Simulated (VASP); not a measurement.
# Molecules with bromine: screened Coulomb integrals of an active space by constrained RPA

LDA, constrained RPA for the effective Coulomb interaction, VASP 6.6.1. Empty bands asked for: 120; Cutoff of the response function (eV): 90; k mesh: 1 × 1 × 1. Cutoff, mesh and other numerical settings are chosen for each system.

| System | SMILES | Target states | Screened Coulomb integral, mean over all pairs of target states (eV) | Bare Coulomb integral, mean over all pairs (eV) |
|---|---|---|---|---|
| AlH₂Br | [AlH2][Br] | HOMO and LUMO | 6.08 | 7.73 |
| GeHBr | [GeH][Br] | HOMO and LUMO | 6.30 | 8.66 |
| BH₂Br | BBr | HOMO and LUMO | 7.19 | 9.32 |
| SiHBr | [SiH]Br | HOMO and LUMO | 6.28 | 8.92 |
| TlBr | [Br][Tl] | HOMO-1 to LUMO+1 | 5.02 | 8.29 |

Limits: the molecule sits in a small periodic box, whose images bear on all the integrals, and no larger one was tried; noted for TlBr: bands 10 and 11 have equal energies; bands 12 and 13 have equal energies, and equal levels are mixed arbitrarily, so single integrals with them aren't fixed.

## Input for TlBr

INCAR.step1:
```
SYSTEM = TlBr
ALGO = Normal ; EDIFF = 1E-7
ENCUT = 350 ; GGA = CA
ISMEAR = -1 ; LASPH = .True.
LCHARG = .False. ; LWAVE = .True.
NELM = 150 ; PREC = Accurate
SIGMA = 0.02
```

INCAR.step2, as INCAR.step1 but for:
```
- ALGO = Normal
- NELM = 150
+ ALGO = Exact
+ LOPTICS = .True.
+ NBANDS = 131
+ NELM = 1
```

INCAR.step3:
```
SYSTEM = TlBr
ALGO = CRPA ; ENCUT = 350
ENCUTGW = 90 ; GGA = CA
ISMEAR = -1 ; LASPH = .True.
LCHARG = .False. ; LOCALIZED_BASIS = BLOCH
LWAVE = .False. ; NBANDS = 132
NCRPA_BANDS = 10 11 12 13 ; NTARGET_STATES = 10 11 12 13
PREC = Accurate ; PRECFOCK = Fast
SIGMA = 0.02
```

KPOINTS:
```
k-points
0
Gamma
  1 1 1
```

POSCAR:
```
TlBr
1.0
    5.0000000000      0.0000000000      0.0000000000
    0.0000000000      5.0000000000      0.0000000000
    0.0000000000      0.0000000000      7.6200000000
Br Tl
1 1
Direct
    0.5000000000      0.5000000000      0.3282026900
    0.5000000000      0.5000000000      0.6717973100
```

Commands (each step's output is kept before the next begins):
```
cat potpaw_LDA.64/Br_GW/POTCAR potpaw_LDA.64/Tl_d_GW/POTCAR > POTCAR
cp INCAR.step1 INCAR
mpirun -np 4 vasp_std > vasp.out
cp INCAR.step2 INCAR
mpirun -np 4 vasp_std > vasp.out
cp INCAR.step3 INCAR
mpirun -np 4 vasp_std > vasp.out
```

Timing: 5 timed runs behind this (inputs of 2 to 4 atoms) took 19 s to 4.7 min of wall time each (median 1.7 min), on 4 MPI ranks of Intel Xeon Platinum 8488C (Sapphire Rapids). The hosts were shared, so the times are rough.
